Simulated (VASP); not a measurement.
# TaNiGe (P4/mmm) in VASP: single point with PBE

Aim: the single point of TaNiGe with PBE.

Everything below comes from runs of VASP 6.6.1. Logs are shortened: lines on timing, memory, paths and dates and some standing lists are left out, and cuts for length are marked.

**1. The cell of the first run**

The structure is tetragonal, space group P4/mmm (No. 123). The conventional cell has a = 3.552 Å, b = 3.552 Å, c = 4.441 Å, α = 90.00°, β = 90.00°, γ = 90.00°. Ta (site symmetry 4/mmm) has 4 Ge at 2.51 Å and 8 Ni at 3.35 Å within 3.4 Å. Within 2.9 Å of Ni (site symmetry 4/mmm) lie 2 Ge at 2.22 Å. Ge (site symmetry 4/mmm) has 2 Ni at 2.22 Å and 4 Ta at 2.51 Å within 2.9 Å.

The cell was generated, and may not be a known phase.

**2. Single point, PBE, collinear spin, ferromagnetic start**

The input, INCAR:

```
SYSTEM = TaNiGe
PREC = Accurate
ENCUT = 690
EDIFF = 1E-6
ISMEAR = 0
SIGMA = 0.1
LREAL = .False.
LASPH = .True.
NELM = 200
ALGO = Normal
ISIF = 2
LWAVE = .False.
LCHARG = .False.
ISPIN = 2
MAGMOM = 0 2 0
LORBIT = 11
LMAXMIX = 4
GGA = PE
NBANDS = 34
GGA_COMPAT = .False.
```

The input, KPOINTS:

```
Automatic mesh
0
Gamma
  4 4 4
  0 0 0
```

The input, POSCAR:

```
TaNiGe
1.0
    2.5115694740     -2.5115695627      0.0000000000
    2.5115694740      2.5115695627      0.0000000000
    0.0000000000      0.0000000000      4.4410299380
Ta Ni Ge
1 1 1
Direct
    0.5000000000      0.5000000000      0.5000000000
    0.0000000000      0.0000000000      0.0000000000
    0.0000000000      0.0000000000      0.5000000000
```

Potentials or basis: VASP PAW PBE potentials, release 64 (Ta_sv_GW, Ni_sv_GW, Ge_d).

The run is started by

```sh
cat potpaw_PBE.64/Ta_sv_GW/POTCAR potpaw_PBE.64/Ni_sv_GW/POTCAR potpaw_PBE.64/Ge_d/POTCAR > POTCAR
mpirun -np 1 vasp_std > vasp.out
```

OUTCAR:

```text
SYSTEM = TaNiGe
   PREC = Accurate
   ENCUT = 690
   EDIFF = 1E-6
   ISMEAR = 0
   LREAL = .False.
   LASPH = .True.
   NELM = 200
   ISIF = 2
   ISPIN = 2
   LORBIT = 11
   GGA = PE

 ion  position               nearest neighbor table
   1  0.500  0.500  0.500-   3 2.51   3 2.51   3 2.51   3 2.51
   2  0.000  0.000  0.000-   3 2.22   3 2.22
   3  0.000  0.000  0.500-   2 2.22   2 2.22   1 2.51   1 2.51   1 2.51   1 2.51

  LATTYP: Found a simple tetragonal cell.
 ALAT       =     3.5518956757
 C/A-ratio  =     1.2503266828

  Lattice vectors:

 A1 = (   2.5115694740,  -2.5115695627,   0.0000000000)
 A2 = (   2.5115694740,   2.5115695627,   0.0000000000)
 A3 = (   0.0000000000,   0.0000000000,   4.4410299380)

Analysis of symmetry for initial positions (statically):
=====================================================================
 Subroutine PRICEL returns:
 Original cell was already a primitive cell.

 Routine SETGRP: Setting up the symmetry group for a
 simple tetragonal supercell.

 Subroutine GETGRP returns: Found 16 space group operations
 (whereof 16 operations were pure point group operations)
 out of a pool of 16 trial point group operations.

The static configuration has the point symmetry D_4h.

Analysis of symmetry for dynamics (positions and initial velocities):
=====================================================================
 Subroutine PRICEL returns:
 Original cell was already a primitive cell.

 Routine SETGRP: Setting up the symmetry group for a
 simple tetragonal supercell.

 Subroutine GETGRP returns: Found 16 space group operations
 (whereof 16 operations were pure point group operations)
 out of a pool of 16 trial point group operations.

The dynamic configuration has the point symmetry D_4h.

Analysis of structural, dynamic, and magnetic symmetry:
=====================================================================
 Subroutine PRICEL returns:
 Original cell was already a primitive cell.

 Routine SETGRP: Setting up the symmetry group for a
 simple tetragonal supercell.

 Subroutine GETGRP returns: Found 16 space group operations
 (whereof 16 operations were pure point group operations)
 out of a pool of 16 trial point group operations.

The overall configuration has the point symmetry D_4h.

 Subroutine INISYM returns: Found 16 space group operations
 (whereof 16 operations are pure point group operations),
 and found     1 'primitive' translations

----------------------------------------------------------------------------------------

                                     Primitive cell

  volume of cell :      56.0279

  direct lattice vectors                    reciprocal lattice vectors
     2.511569474 -2.511569563  0.000000000     0.199078706 -0.199078699  0.000000000
     2.511569474  2.511569563  0.000000000     0.199078706  0.199078699  0.000000000
     0.000000000  0.000000000  4.441029938     0.000000000  0.000000000  0.225172992

  length of vectors
     3.551895676  3.551895676  4.441029938     0.281539801  0.281539801  0.225172992

  position of ions in fractional coordinates (direct lattice)
     0.500000000  0.500000000  0.500000000
     0.000000000  0.000000000  0.000000000
     0.000000000  0.000000000  0.500000000

  ion indices of the primitive-cell ions
   primitive index   ion index
                 1           1
                 2           2
                 3           3

----------------------------------------------------------------------------------------

 KPOINTS: Automatic mesh

Automatic generation of k-mesh.
 Grid dimensions read from file:
 generate k-points for:    4    4    4

 Generating k-lattice:

  Cartesian coordinates                     Fractional coordinates (reciprocal lattice)
     0.049769676 -0.049769675  0.000000000     0.250000000 -0.000000000  0.000000000
     0.049769676  0.049769675  0.000000000    -0.000000000  0.250000000  0.000000000
     0.000000000  0.000000000  0.056293248     0.000000000  0.000000000  0.250000000

  Length of vectors
     0.070384950  0.070384950  0.056293248

  Shift w.r.t. Gamma in fractional coordinates (k-lattice)
     0.000000000  0.000000000  0.000000000

 Subroutine IBZKPT returns following result:
 ===========================================

 Found     18 irreducible k-points:

 Following reciprocal coordinates:
            Coordinates               Weight
  0.000000  0.000000  0.000000      1.000000
  0.250000 -0.000000  0.000000      4.000000
  0.500000 -0.000000  0.000000      2.000000
  0.250000  0.250000  0.000000      4.000000
  0.500000  0.250000  0.000000      4.000000
  0.500000  0.500000  0.000000      1.000000
[... 10 lines left out ...]
  0.500000  0.250000  0.500000      4.000000
  0.500000  0.500000  0.500000      1.000000
   k-points           NKPTS =     18   k-points in BZ     NKDIM =     18   number of bands    NBANDS=     34
   number of dos      NEDOS =    301   number of ions     NIONS =      3
   total plane-waves  NPLWV =  36000
   dimension x,y,z NGX =    30 NGY =   30 NGZ =   40
   dimension x,y,z NGXF=    60 NGYF=   60 NGZF=   80
   ions per type =               1   1   1
   NGX,Y,Z   is equivalent  to a cutoff of  14.04, 14.04, 14.97 a.u.
   NGXF,Y,Z  is equivalent  to a cutoff of  28.08, 28.08, 29.95 a.u.
 SYSTEM =  TaNiGe
   PREC   = accura    normal or accurate (medium, high low for compatibility)
   ISTART =      0    job   : 0-new  1-cont  2-samecut
   ICHARG =      2    charge: 1-file 2-atom 10-const
   ISPIN  =      2    spin polarized calculation?
   LNONCOLLINEAR =      F non collinear calculations
   LSORBIT =      F    spin-orbit coupling
   LASPH  =      T    aspherical Exc in radial PAW
   ENCUT  =  690.0 eV  50.71 Ry    7.12 a.u.   7.61  7.61  9.51*2*pi/ulx,y,z
   NELM   =    200;   NELMIN=  2; NELMDL= -5     # of ELM steps
   EDIFF  = 0.1E-05   stopping-criterion for ELM
   LREAL  =      F    real-space projection
   EDIFFG = 0.1E-04   stopping-criterion for IOM
   NSW    =      0    number of steps for IOM
   IBRION =     -1    ionic relax: 0-MD 1-quasi-New 2-CG
   NFREE  =      0    steps in history (QN), initial steepest desc. (CG)
   ISIF   =      2    stress and relaxation
   ISYM   =      2    0-nonsym 1-usesym 2-fastsym
   POTIM  = 0.5000    time-step for ionic-motion
   TEBEG  =    0.0;   TEEND  =   0.0 temperature during run
   PSTRESS=    0.0 pullay stress
   NELECT =      45.0000    total number of electrons
   NUPDOWN=      -1.0000    fix difference up-down
   EMIN   =  10.00;   EMAX   =-10.00  energy-range for DOS
   EFERMI =   0.00;   METHOD = LEGACY
   ISMEAR =     0;   SIGMA  =   0.10  broadening in eV -4-tet -1-fermi 0-gaus
   EFERMI_NEDOS =   21; number of points for ismear=-14 and -15
   IALGO  =     38    algorithm
   IMIX   =      4    mixing-type and parameters
     AMIX     =   0.40;   BMIX     =  1.00
     AMIX_MAG =   1.60;   BMIX_MAG =  1.00
  volume/ion in A,a.u.               =      18.68       126.03
  Fermi-wavevector in a.u.,A,eV,Ry     =   1.521753  2.875697 31.507469  2.315734
  Thomas-Fermi vector in A             =   2.630426
   LORBIT       =     11    0 simple, 1 ext, 2 COOP (PROOUT), +10 PAW based schemes
   GGA     = PE    functional components
   LHFCALC =     F    Hartree Fock is set to
   AEXX    =    0.0000 exact exchange contribution
   IVDW    =     0    specifies the selected vdW correction
   LEPSILON=     F    determine dielectric tensor
   LRPA    =     F    only Hartree local field effects (RPA)
 spin polarized calculation
 Gauss-broadening in eV      SIGMA  =   0.10
  energy-cutoff  :      690.00
  volume of cell :       56.03
 maximum number of plane-waves:      2323
   NGX = 15   NGY = 15   NGZ = 19

 number of electron      44.9999981 magnetization      -0.0021098

 number of electron      44.9999981 magnetization       0.0046406

 Free energy of the ion-electron system (eV)
  ---------------------------------------------------
  ext. energy  EPLUGINS =         0.00000000
  ---------------------------------------------------
  free energy    TOTEN  =       -23.14770972 eV

  energy without entropy =      -23.13948460  energy(sigma->0) =      -23.14359716

 E-fermi :   6.5616     XC(G=0): -11.4645

 val. band max:        6.5125337094   @ k =   0.2500   0.2500   0.5000
 cond. band min:       6.6800353896   @ k =   0.5000   0.2500   0.0000
 fundamental gap:      0.1675016802
 Fermi energy:         6.5616215676

 spin component 1

 k-point     1 :       0.0000    0.0000    0.0000
  band No.  band energies     occupation
      1     -95.9483      1.00000
      2     -62.1321      1.00000
      3     -56.7082      1.00000
      4     -56.2048      1.00000
      5     -56.2048      1.00000
      6     -28.5767      1.00000
[... 26 lines left out ...]
     33      17.9764      0.00000
     34      18.3289      0.00000
[... 597 lines left out ...]
      3     -56.7087      1.00000
      4     -56.2057      1.00000
      5     -56.2057      1.00000
      6     -28.5978      1.00000
[... 26 lines left out ...]
     33      20.4637      0.00000
     34      20.7989      0.00000
 Fermi energy:         6.5616215676

 spin component 2

 k-point     1 :       0.0000    0.0000    0.0000
  band No.  band energies     occupation
      1     -95.9494      1.00000
      2     -62.1316      1.00000
      3     -56.7092      1.00000
      4     -56.2059      1.00000
      5     -56.2059      1.00000
      6     -28.5757      1.00000
[... 26 lines left out ...]
     33      17.9784      0.00000
     34      18.3310      0.00000
[... 598 lines left out ...]
      4     -56.2068      1.00000
      5     -56.2068      1.00000
      6     -28.5971      1.00000
[... 26 lines left out ...]
     33      20.4696      0.00000
     34      20.8009      0.00000

------------------------ aborting loop because EDIFF is reached ----------------------------------------

  FORCE on cell =-STRESS in cart. coord.  units (eV):
  Direction    XX          YY          ZZ          XY          YZ          ZX
  --------------------------------------------------------------------------------------
  -------------------------------------------------------------------------------------
  Total       -0.0048728     -0.0048728      0.0927436      0.0000000     -0.0000000     -0.0000000
  in kB       -0.1393436     -0.1393436      2.6521026      0.0000000     -0.0000000     -0.0000000
  external PRESSURE =       0.7911385 kB  Pullay stress =       0.0000000 kB

 VOLUME and BASIS-vectors are now :
 -----------------------------------------------------------------------------
  energy-cutoff  :      690.00
  volume of cell :       56.03
      direct lattice vectors                 reciprocal lattice vectors
     2.511569474 -2.511569563  0.000000000     0.199078706 -0.199078699  0.000000000
     2.511569474  2.511569563  0.000000000     0.199078706  0.199078699  0.000000000
     0.000000000  0.000000000  4.441029938     0.000000000  0.000000000  0.225172992

 POSITION                                       TOTAL-FORCE (eV/Angst)
 -----------------------------------------------------------------------------------
      2.51157      0.00000      2.22051        -0.000000     -0.000000      0.000000
      0.00000      0.00000      0.00000        -0.000000      0.000000      0.000000
      0.00000      0.00000      2.22051         0.000000      0.000000      0.000000
 -----------------------------------------------------------------------------------
    total drift:                               -0.000000     -0.000000     -0.000000

  FREE ENERGIE OF THE ION-ELECTRON SYSTEM (eV)
  ---------------------------------------------------
  free  energy   TOTEN  =       -23.1477097201 eV

  energy  without entropy=      -23.1394846016  energy(sigma->0) =      -23.14359716

 total charge

# of ion       s       p       d       f       tot
--------------------------------------------------
    1        3.030   6.012   2.299   0.025  11.366
    2        2.176   6.186   7.941   0.002  16.306
    3        1.156   1.547  10.107   0.000  12.810
--------------------------------------------------
tot          6.362  13.745  20.348   0.027  40.482

 magnetization (x)

# of ion       s       p       d       f       tot
--------------------------------------------------
    1       -0.001   0.000   0.000   0.000  -0.000
    2       -0.000   0.000  -0.001   0.000  -0.001
    3        0.000   0.000   0.000   0.000   0.000
--------------------------------------------------
tot         -0.000   0.000  -0.000   0.000  -0.000
```

Wall time 5.4 min (1 thread of AMD EPYC 7R13 (Zen 3), shared host); peak memory 0.26 GiB.

Results:

```yaml
Free_energy: -23.1477 eV
Pressure: 0.1 GPa
Net_moment: 0.00 μB per cell
Valence_electrons_inside_the_program's_atomic_spheres: Ta 11.37; Ni 16.31; Ge 12.81
```

Levels at points of the mesh, in eV from the Fermi level:
Spin up:
| k point | band 19 | band 20 | band 21 | band 22 | band 23 | band 24 | band 25 | band 26 |
| --- | --- | --- | --- | --- | --- | --- | --- | --- |
| (0.00, 0.00, 0.00) | -1.45 | -0.88 | -0.72 | -0.64 | 0.84 | 1.15 | 1.15 | 1.50 |
| (0.50, 0.00, 0.00) | -1.49 | -1.24 | -1.08 | -0.80 | -0.53 | 1.38 | 2.10 | 3.14 |
| (0.50, 0.50, 0.00) | -1.97 | -0.98 | -0.43 | -0.09 | 0.73 | 0.73 | 0.97 | 2.51 |
| (0.00, 0.00, 0.50) | -1.76 | -1.08 | -0.61 | 0.66 | 0.66 | 0.71 | 0.81 | 2.60 |
| (0.50, 0.00, 0.50) | -1.01 | -1.01 | -0.52 | -0.43 | -0.27 | 1.52 | 1.55 | 2.27 |
| (0.50, 0.50, 0.50) | -1.60 | -1.27 | -0.42 | 0.22 | 0.22 | 0.39 | 1.56 | 2.54 |
Spin down:
```tsv
k point	band 19	band 20	band 21	band 22	band 23	band 24	band 25	band 26
(0.00, 0.00, 0.00)	-1.45	-0.88	-0.72	-0.64	0.84	1.15	1.15	1.50
(0.50, 0.00, 0.00)	-1.49	-1.24	-1.08	-0.80	-0.53	1.38	2.10	3.15
(0.50, 0.50, 0.00)	-1.97	-0.98	-0.43	-0.09	0.73	0.73	0.98	2.51
(0.00, 0.00, 0.50)	-1.76	-1.08	-0.61	0.66	0.66	0.71	0.81	2.60
(0.50, 0.00, 0.50)	-1.01	-1.01	-0.53	-0.44	-0.27	1.53	1.55	2.27
(0.50, 0.50, 0.50)	-1.60	-1.27	-0.42	0.21	0.21	0.39	1.56	2.54
```

Caveat: the k points lie up to 0.44 Å⁻¹ apart; the moments typed at the start vanished in this run; spin-orbit coupling is left out, which moves the levels of the heavy elements.
